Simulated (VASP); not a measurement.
## LaAs (distorted zincblende), LDA single-point calculation: the unnamed code's output and VASP's

```cif
data_structure
_symmetry_space_group_name_H-M 'P 1'
_symmetry_Int_Tables_number 1
_cell_length_a 4.8870
_cell_length_b 4.7111
_cell_length_c 4.8373
_cell_angle_alpha 59.719
_cell_angle_beta 60.488
_cell_angle_gamma 60.112
_cell_volume 78.93
loop_
_atom_site_label
_atom_site_type_symbol
_atom_site_fract_x
_atom_site_fract_y
_atom_site_fract_z
_atom_site_occupancy
La1 La 0.00100 0.99400 0.00990 1
As1 As 0.29330 0.19640 0.25330 1
```

The unnamed code printed

```
SCF 1 converged in 6 iterations: F = -10851.601252 eV  dr2 = 3.14e-8
  greatest PAW one-centre occupation: 0.999 electrons in one spin orbital (limit 2), on the As atom at site 1 (counted from 0), in its partial waves of l = 2
SCF converged after 6 iterations
Free energy (F): -10851.601252 eV
Harris-Foulkes:  -10851.601252 eV  (|F-HF|=2.91e-8)
Internal energy: -10851.601252 eV  (E = F + TS)
E sigma→0 (E₀):  -10851.601252 eV
Fermi energy:    6.549001 eV
--- Per-component energies (eV) ---
  E_band       = -365.458159
  E_kinetic    = 294.415363
  E_local      = -2792.321484  (includes V_loc(G=0)·N_el)
  E_nonlocal   = -565.762821
  E_hartree    = 1382.153999
  E_xc         = -216.247181
  E_vxc        = -225.587533  (∫ρ·V_xc dr)
  E_paw        = -6997.897398  (= ΣΔE_a)
  E_vpaw       = 159.495508  (= ΣTr[D̂ρ^β])
  E_aug_tail   = 0.000009  (compensation charges beyond the density's cutoff)
  E_ewald      = -1958.339685
  E_core_change = 2.397946  (= ΣΔE_core)
  E_smearing   = -0.000000  (= −TS)
  E_closure    = -0.000000  (closes the sum)
  Σ components = -10851.601252   (vs F -10851.601252, Δ=0.00e0)
--- Forces (eV/Å), atoms counted from 1 ---
  atom   1  La    -0.61931084     0.30389653     0.11254216
  atom   2  As     0.61926710    -0.30385559    -0.11247911
  max |Σ_I F_I| component: 6.31e-5 eV/Å
--- Stress (GPa, compression-positive) ---
       -2.991580      -0.049850      -0.449429
       -0.049850      -2.712279       1.459747
       -0.449430       1.459747      -2.398592
  P = ⅓ Tr σ = -2.7008 GPa (-27.008 kbar)
--- Band table (eV; the first three rows and the last of 112) ---
  k-point 0: bands = ["-27.7474", "-27.7435", "-27.7414", "-27.7358", "-27.7349", "-26.2829", "-9.9009", "-9.8718", "-9.8614", "-3.2228", "4.6091", "4.7141", "4.9433", "7.2039", "8.2713", "8.2764", "8.2971"]
  k-point 1: bands = ["-27.7474", "-27.7441", "-27.7414", "-27.7360", "-27.7349", "-26.2794", "-9.9384", "-9.9036", "-9.8705", "-3.0987", "4.5074", "4.7714", "4.9584", "7.6540", "8.1999", "8.2519", "8.2722"]
  k-point 2: bands = ["-27.7473", "-27.7453", "-27.7413", "-27.7364", "-27.7348", "-26.2722", "-10.0591", "-9.9195", "-9.8847", "-2.8666", "4.4620", "5.0033", "5.0426", "7.9663", "8.1102", "8.2158", "8.2483"]
  k-point 111: bands = ["-27.7471", "-27.7450", "-27.7432", "-27.7360", "-27.7348", "-26.2671", "-10.1512", "-9.9216", "-9.8939", "-2.6939", "4.6310", "5.0623", "5.2236", "7.9800", "8.1088", "8.1487", "8.2179"]
```

The two codes use different PAW datasets and cutoffs. VASP's cell holds 16 valence electrons and the unnamed code's 26. LDA means the Perdew–Zunger form with relativistic exchange in VASP and the Perdew–Wang form in the unnamed code. The unnamed code's stress includes a Pulay correction; VASP's doesn't.

Problem. What does VASP give for the same cell and level of theory?

Solution. gap between bands v and c on the k mesh 1.30 eV; least direct gap on the k mesh 1.33 eV; pressure -2.6 GPa; largest force 0.70 eV/Å.

From OUTCAR

```
k-points           NKPTS =    112   k-points in BZ     NKDIM =    112   number of bands    NBANDS=     15

   NELECT =      16.0000    total number of electrons

   dimension x,y,z NGX =    36 NGY =   36 NGZ =   36
   dimension x,y,z NGXF=    72 NGYF=   72 NGZF=   72

  energy-cutoff  :      520.00
  volume of cell :       78.93
      direct lattice vectors                 reciprocal lattice vectors
    -0.056000000  3.468400000  3.442400000    -0.144774845  0.144618089  0.142429476
     3.332500000  0.057000000  3.329500000     0.150526298 -0.148656923  0.152228430
     3.409000000  3.431900000 -0.019500000     0.143814526  0.147696630 -0.146472629

 k-points in reciprocal lattice and weights: KPOINTS created by Atomic Simulation Env
   0.00000000  0.00000000  0.00000000       0.005
   0.16666667  0.00000000 -0.00000000       0.009
   0.33333333  0.00000000 -0.00000000       0.009
   0.50000000  0.00000000 -0.00000000       0.005
   0.00000000  0.16666667 -0.00000000       0.009
   0.16666667  0.16666667 -0.00000000       0.009
   0.33333333  0.16666667 -0.00000000       0.009
   0.50000000  0.16666667 -0.00000000       0.009
   ...

 E-fermi :   3.4901

 k-point     1 :       0.0000    0.0000    0.0000
  band No.  band energies     occupation
      1     -28.9700      2.00000
      2     -12.6866      2.00000
      3     -12.6566      2.00000
      4     -12.6455      2.00000
      5      -6.0081      2.00000
      6       1.7815      2.00000
      7       1.8864      2.00000
      8       2.1154      2.00000
      9       4.3861      0.00000
     10       5.4329      0.00000
     11       5.4381      0.00000
     12       5.4591      0.00000
     13       5.5723      0.00000
     14       5.5763      0.00000
     15       5.5842      0.00000

 k-point     2 :       0.1667    0.0000   -0.0000
  band No.  band energies     occupation
      1     -28.9674      2.00000
      2     -12.7587      2.00000
      3     -12.6642      2.00000
      4     -12.6531      2.00000
      5      -5.8511      2.00000
      6       1.6080      2.00000
      7       2.0371      2.00000
      8       2.2035      2.00000
      9       4.7806      0.00000
     10       5.3771      0.00000
     11       5.4141      0.00000
     12       5.4331      0.00000
     13       5.5437      0.00000
     14       5.5581      0.00000
     15       5.5776      0.00000

 k-point     3 :       0.3333    0.0000   -0.0000
  band No.  band energies     occupation
      1     -28.9621      2.00000
      2     -12.8974      2.00000
      3     -12.6787      2.00000
      4     -12.6669      2.00000
      5      -5.5509      2.00000
      6       1.5860      2.00000
      7       2.3171      2.00000
      8       2.3795      2.00000
      9       5.0713      0.00000
     10       5.2899      0.00000
     11       5.3625      0.00000
     12       5.3884      0.00000
     13       5.5378      0.00000
     14       5.5411      0.00000
     15       5.5803      0.00000

 k-point     4 :       0.5000    0.0000   -0.0000
  band No.  band energies     occupation
      1     -28.9595      2.00000
      2     -12.9635      2.00000
      3     -12.6859      2.00000
      4     -12.6737      2.00000
      5      -5.4088      2.00000
      6       1.7455      2.00000
      7       2.3903      2.00000
      8       2.5031      2.00000
      9       5.0474      0.00000
     10       5.2765      0.00000
     11       5.3006      0.00000
     12       5.3819      0.00000
     13       5.5399      0.00000
     14       5.5427      0.00000
     15       5.5818      0.00000

 k-point     5 :       0.0000    0.1667   -0.0000
  band No.  band energies     occupation
      1     -28.9670      2.00000
      2     -12.7113      2.00000
      3     -12.6924      2.00000
      4     -12.6643      2.00000
      5      -5.8993      2.00000
      6       1.8069      2.00000
      7       1.9192      2.00000
      8       1.9499      2.00000
      9       4.8914      0.00000
     10       5.3651      0.00000
     11       5.3826      0.00000
     12       5.4404      0.00000
     13       5.5323      0.00000
     14       5.5422      0.00000
     15       5.5855      0.00000

 k-point     6 :       0.1667    0.1667   -0.0000
  band No.  band energies     occupation
      1     -28.9662      2.00000
      2     -12.7489      2.00000
      3     -12.6766      2.00000
      4     -12.6748      2.00000
      5      -5.8261      2.00000
      6       1.5384      2.00000
      7       2.0911      2.00000
      8       2.1623      2.00000
      9       4.8973      0.00000
     10       5.1854      0.00000
     11       5.4627      0.00000
     12       5.4685      0.00000
     13       5.4798      0.00000
     14       5.5943      0.00000
     15       5.5983      0.00000

 ...

  Total       -1.4436698     -1.3042591     -1.1500861     -0.0249088      0.7292363     -0.2268181
  in kB      -29.3032430    -26.4735185    -23.3441557     -0.5055932     14.8018521     -4.6038960
  external PRESSURE =     -26.3736391 kB  Pullay stress =       0.0000000 kB

 POSITION                                       TOTAL-FORCE (eV/Angst)
 -----------------------------------------------------------------------------------
      3.34620      0.09410      3.31277        -0.621218      0.304092      0.113386
      1.50158      1.89778      1.65863         0.621218     -0.304092     -0.113386
 -----------------------------------------------------------------------------------
    total drift:                                0.000058     -0.000139     -0.000048

  FREE ENERGIE OF THE ION-ELECTRON SYSTEM (eV)
  ---------------------------------------------------
  free  energy   TOTEN  =       -12.7569295502 eV

  energy  without entropy=      -12.7569295501  energy(sigma->0) =      -12.75692955
```

Time and hardware: the LDA single point behind this (2 atoms in its input) needed 2.5 min (wall time) on one MPI rank of Intel Xeon Platinum 8488C. Command: `mpirun -np 1 vasp_std`. The host was shared, so the time is rough.
